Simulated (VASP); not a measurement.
# CaAgS3 (Pm-3m) in VASP: a series of runs

CaAgS3 is run at these levels: PBEsol; tasks: single point, relaxation of cell and atoms.

Everything below comes from runs of VASP 6.6.1. Logs are shortened: lines on timing, memory, paths and dates and some standing lists are left out, and cuts for length are marked.

### Step 1. The cell of the first run

The structure is cubic, space group Pm-3m (No. 221). The conventional cell has a = 4.763 Å, b = 4.763 Å, c = 4.763 Å, α = 90.00°, β = 90.00°, γ = 90.00°. Ca (site symmetry m-3m) has 12 S at 3.37 Å and 8 Ag at 4.12 Å within 4.4 Å. Ag (site symmetry m-3m) has 6 S at 2.38 Å within 3.1 Å. Within 3.1 Å of S (site symmetry 4/mmm) lie 2 Ag at 2.38 Å.

### Step 2. Single point, PBEsol

Contents of INCAR:

```
ALGO = Normal
EDIFF = 1E-6
ENCUT = 520
GGA = PS
ISIF = 2
ISMEAR = -1
LASPH = T
LCHARG = T
LELF = T
LREAL = F
LVHAR = T
LWAVE = F
NBANDS = 28
NELM = 60
PREC = Accurate
SIGMA = 0.02
```

Contents of KPOINTS:

```
k-points
0
Gamma
  4 4 4
```

Contents of POSCAR:

```
CaAgS3
1.0
    4.7625687428      0.0000000000      0.0000000000
    0.0000000000      4.7625687428      0.0000000000
    0.0000000000      0.0000000000      4.7625687428
Ca Ag S
1 1 3
Direct
    0.0000000000      0.0000000000      0.0000000000
    0.5000000000      0.5000000000      0.5000000000
    0.5000000000      0.5000000000      0.0000000000
    0.5000000000      0.0000000000      0.5000000000
    0.0000000000      0.5000000000      0.5000000000
```

Potentials or basis: VASP PAW PBE potentials, release 64 (Ca_sv, Ag, S).

Launch:

```sh
cat potpaw_PBE.64/Ca_sv/POTCAR potpaw_PBE.64/Ag/POTCAR potpaw_PBE.64/S/POTCAR > POTCAR
mpirun -np 1 vasp_std > vasp.out
```

OUTCAR:

```text
EDIFF = 1E-6
   ENCUT = 520
   GGA = PS
   ISIF = 2
   ISMEAR = -1
   LASPH = T
   LREAL = F
   NELM = 60
   PREC = Accurate

 ion  position               nearest neighbor table
   1  0.000  0.000  0.000-
   2  0.500  0.500  0.500-   3 2.38   4 2.38   5 2.38   3 2.38   4 2.38   5 2.38
   3  0.500  0.500  0.000-   2 2.38   2 2.38
   4  0.500  0.000  0.500-   2 2.38   2 2.38
   5  0.000  0.500  0.500-   2 2.38   2 2.38

  LATTYP: Found a simple cubic cell.
 ALAT       =     4.7625687428

  Lattice vectors:

 A1 = (   4.7625687428,   0.0000000000,   0.0000000000)
 A2 = (   0.0000000000,   4.7625687428,   0.0000000000)
 A3 = (   0.0000000000,   0.0000000000,   4.7625687428)

Analysis of symmetry for initial positions (statically):
=====================================================================
 Subroutine PRICEL returns:
 Original cell was already a primitive cell.

 Routine SETGRP: Setting up the symmetry group for a
 simple cubic supercell.

 Subroutine GETGRP returns: Found 48 space group operations
 (whereof 48 operations were pure point group operations)
 out of a pool of 48 trial point group operations.

The static configuration has the point symmetry O_h .

Analysis of symmetry for dynamics (positions and initial velocities):
=====================================================================
 Subroutine PRICEL returns:
 Original cell was already a primitive cell.

 Routine SETGRP: Setting up the symmetry group for a
 simple cubic supercell.

 Subroutine GETGRP returns: Found 48 space group operations
 (whereof 48 operations were pure point group operations)
 out of a pool of 48 trial point group operations.

The dynamic configuration has the point symmetry O_h .

 Subroutine INISYM returns: Found 48 space group operations
 (whereof 48 operations are pure point group operations),
 and found     1 'primitive' translations

----------------------------------------------------------------------------------------

                                     Primitive cell

  volume of cell :     108.0249

  direct lattice vectors                    reciprocal lattice vectors
[... 74 lines left out ...]
   LSORBIT =      F    spin-orbit coupling
   LASPH  =      T    aspherical Exc in radial PAW
   ENCUT  =  520.0 eV  38.22 Ry    6.18 a.u.   8.86  8.86  8.86*2*pi/ulx,y,z
   NELM   =     60;   NELMIN=  2; NELMDL= -5     # of ELM steps
   EDIFF  = 0.1E-05   stopping-criterion for ELM
   LREAL  =      F    real-space projection
   EDIFFG = 0.1E-04   stopping-criterion for IOM
   NSW    =      0    number of steps for IOM
   IBRION =     -1    ionic relax: 0-MD 1-quasi-New 2-CG
   NFREE  =      0    steps in history (QN), initial steepest desc. (CG)
   ISIF   =      2    stress and relaxation
   ISYM   =      2    0-nonsym 1-usesym 2-fastsym
   POTIM  = 0.5000    time-step for ionic-motion
   TEBEG  =    0.0;   TEEND  =   0.0 temperature during run
   PSTRESS=    0.0 pullay stress
   NELECT =      39.0000    total number of electrons
   NUPDOWN=      -1.0000    fix difference up-down
   EMIN   =  10.00;   EMAX   =-10.00  energy-range for DOS
   EFERMI =   0.00;   METHOD = LEGACY
   ISMEAR =    -1;   SIGMA  =   0.02  broadening in eV -4-tet -1-fermi 0-gaus
   EFERMI_NEDOS =   21; number of points for ismear=-14 and -15
   IALGO  =     38    algorithm
   IMIX   =      4    mixing-type and parameters
     AMIX     =   0.40;   BMIX     =  1.00
     AMIX_MAG =   1.60;   BMIX_MAG =  1.00
  volume/ion in A,a.u.               =      21.60       145.80
  Fermi-wavevector in a.u.,A,eV,Ry     =   1.165704  2.202862 18.488505  1.358867
  Thomas-Fermi vector in A             =   2.302227
   LORBIT       =      0    0 simple, 1 ext, 2 COOP (PROOUT), +10 PAW based schemes
   GGA     = PS    functional components
   LHFCALC =     F    Hartree Fock is set to
   AEXX    =    0.0000 exact exchange contribution
   IVDW    =     0    specifies the selected vdW correction
   LEPSILON=     F    determine dielectric tensor
   LRPA    =     F    only Hartree local field effects (RPA)
 non-spin polarized calculation
  energy-cutoff  :      520.00
  volume of cell :      108.02
 maximum number of plane-waves:      2945
 NGX is ok and might be reduce to    36
   NGX = 17   NGY = 17   NGZ = 17

 number of electron      39.0000007 magnetization

 Free energy of the ion-electron system (eV)
  ---------------------------------------------------
  ext. energy  EPLUGINS =         0.00000000
  ---------------------------------------------------
  free energy    TOTEN  =       -20.44600940 eV

  energy without entropy =      -20.44178663  energy(sigma->0) =      -20.44389802

 E-fermi :   4.1688     XC(G=0):  -9.9009

 val. band max:        4.1468566724   @ k =   0.5000   0.2500   0.2500
 cond. band min:       4.6013011805   @ k =   0.5000   0.5000   0.0000
 fundamental gap:      0.4544445082
 Fermi energy:         4.1688364648

 k-point     1 :       0.0000    0.0000    0.0000
  band No.  band energies     occupation
      1     -36.7344      2.00000
      2     -17.7513      2.00000
      3     -17.7513      2.00000
      4     -17.7513      2.00000
      5      -9.1666      2.00000
      6      -7.5850      2.00000
[... 299 lines left out ...]
     27       8.6299      0.00000
     28      11.0870      0.00000

------------------------ aborting loop because EDIFF is reached ----------------------------------------

  FORCE on cell =-STRESS in cart. coord.  units (eV):
  Direction    XX          YY          ZZ          XY          YZ          ZX
  --------------------------------------------------------------------------------------
  -------------------------------------------------------------------------------------
  Total       -0.0635221     -0.0635221     -0.0635221     -0.0000000     -0.0000000      0.0000000
  in kB       -0.9421324     -0.9421324     -0.9421324     -0.0000000     -0.0000000      0.0000000
  external PRESSURE =      -0.9421324 kB  Pullay stress =       0.0000000 kB

 VOLUME and BASIS-vectors are now :
 -----------------------------------------------------------------------------
  energy-cutoff  :      520.00
  volume of cell :      108.02
      direct lattice vectors                 reciprocal lattice vectors
     4.762568743  0.000000000  0.000000000     0.209970723  0.000000000  0.000000000
     0.000000000  4.762568743  0.000000000     0.000000000  0.209970723  0.000000000
     0.000000000  0.000000000  4.762568743     0.000000000  0.000000000  0.209970723

 POSITION                                       TOTAL-FORCE (eV/Angst)
 -----------------------------------------------------------------------------------
      0.00000      0.00000      0.00000         0.000000      0.000000      0.000000
      2.38128      2.38128      2.38128         0.000000      0.000000      0.000000
      2.38128      2.38128      0.00000         0.000000      0.000000      0.000000
      2.38128      0.00000      2.38128         0.000000      0.000000      0.000000
      0.00000      2.38128      2.38128         0.000000      0.000000      0.000000
 -----------------------------------------------------------------------------------
    total drift:                                0.000000      0.000000      0.000000

  FREE ENERGIE OF THE ION-ELECTRON SYSTEM (eV)
  ---------------------------------------------------
  free  energy   TOTEN  =       -20.4460094021 eV

  energy  without entropy=      -20.4417866339  energy(sigma->0) =      -20.44389802
```

Wall time 23 s (1 thread of Intel Xeon Platinum 8375C at 2.90GHz (Ice Lake), shared host); peak memory 0.21 GiB.

What came out:

* Free energy: -20.4460 eV
* Pressure: -0.1 GPa

Levels at points of the mesh, in eV from the Fermi level:
```
           k point  band 15  band 16  band 17  band 18  band 19  band 20  band 21  band 22  band 23  band 24
(0.00, 0.00, 0.00)    -4.13    -0.86    -0.86    -0.86    -0.31    -0.31    -0.31     1.90     3.09     3.09
(0.50, 0.00, 0.00)    -2.53    -1.67    -0.93    -0.91    -0.91    -0.62    -0.62     3.82     4.00     4.56
(0.50, 0.50, 0.00)    -2.50    -1.85    -1.85    -1.06    -1.06     0.43     2.60     4.04     4.18     4.85
(0.50, 0.50, 0.50)    -2.19    -2.19     0.56     0.56     0.56     2.64     2.64     2.74     3.90     3.90
```

Caveat: the PAW data sets were made with another functional, which shifts forces and pressure a little.

### Step 3. Relaxation of cell and atoms, PBEsol

This run uses another cell than the first one, of 27.92 Å³/atom, 1.292 times its volume.

Contents of INCAR:

```
SYSTEM = CaAgS3
PREC = Accurate
ENCUT = 600
EDIFF = 1E-6
ISMEAR = -1
SIGMA = 0.02
LREAL = .FALSE.
LASPH = .TRUE.
NELM = 80
ALGO = Normal
ISIF = 3
LWAVE = .FALSE.
LCHARG = .FALSE.
GGA = PS
IBRION = 2
NSW = 100
EDIFFG = -0.01
```

Contents of KPOINTS:

```
Automatic mesh
0
G
  4 4 4
  0 0 0
```

Edit POSCAR of step 2 so:

```diff
@@ -2,5 +2,5 @@
 1.0
-    4.7625687428      0.0000000000      0.0000000000
-    0.0000000000      4.7625687428      0.0000000000
-    0.0000000000      0.0000000000      4.7625687428
+    5.1876000000      0.0000000000      0.0000000000
+    0.0000000000      5.1876000000      0.0000000000
+    0.0000000000      0.0000000000      5.1876000000
 Ca Ag S
```

Potentials or basis: VASP PAW PBE potentials, release 64 (Ca_sv, Ag, S).

Launch:

```sh
cat potpaw_PBE.64/Ca_sv/POTCAR potpaw_PBE.64/Ag/POTCAR potpaw_PBE.64/S/POTCAR > POTCAR
mpirun -np 1 vasp_std > vasp.out
```

Run time: 81 s. Hardware: 1 thread of Intel Xeon Platinum 8375C at 2.90GHz (Ice Lake), shared host; peak memory 0.29 GiB.

Results (log left out):

```
Free energy                            : -20.4487 eV
Relaxed volume                         : 21.59 Å³/atom
Relaxed cell                           : a = 4.761 Å, b = 4.761 Å, c = 4.761 Å, α = 90.00°, β = 90.00°, γ = 90.00°
Space group after relaxing (to 0.05 Å) : Pm-3m (No. 221)
Energy gained by relaxing              : 256.6 meV/atom
Ionic steps                            : 3
Pressure after relaxing                : 0.0 GPa
```

The path:
```csv
step,energy change (eV),largest force (eV/Å),pressure (GPa),volume (Å³)
1,0.0000,0.0000,-10.14,139.60
2,-1.2803,0.0000,0.78,106.85
3,-1.2830,0.0000,0.02,107.94
```

Final structure:
```xyz
5
Lattice="4.7613 0.0000 0.0000 0.0000 4.7613 0.0000 0.0000 0.0000 4.7613" Properties=species:S:1:pos:R:3 pbc="T T T"
Ca    0.0000    0.0000    0.0000
Ag    2.3807    2.3807    2.3807
S     2.3807    2.3807    0.0000
S     2.3807    0.0000    2.3807
S     0.0000    2.3807    2.3807
```

Levels at points of the mesh, in eV from the Fermi level:
| k point | band 15 | band 16 | band 17 | band 18 | band 19 | band 20 | band 21 | band 22 | band 23 |
| --- | --- | --- | --- | --- | --- | --- | --- | --- | --- |
| (0.00, 0.00, 0.00) | -4.14 | -0.87 | -0.87 | -0.87 | -0.31 | -0.31 | -0.31 | 1.90 | 3.09 |
| (0.50, 0.00, 0.00) | -2.53 | -1.67 | -0.93 | -0.91 | -0.91 | -0.62 | -0.62 | 3.82 | 4.00 |
| (0.50, 0.50, 0.00) | -2.50 | -1.85 | -1.85 | -1.06 | -1.06 | 0.43 | 2.60 | 4.04 | 4.18 |
| (0.50, 0.50, 0.50) | -2.19 | -2.19 | 0.56 | 0.56 | 0.56 | 2.65 | 2.65 | 2.74 | 3.90 |

Caveat: the volume moved by over 15 % at a fixed basis, so the end points are rough; the PAW data sets were made with another functional, which shifts forces and pressure a little.
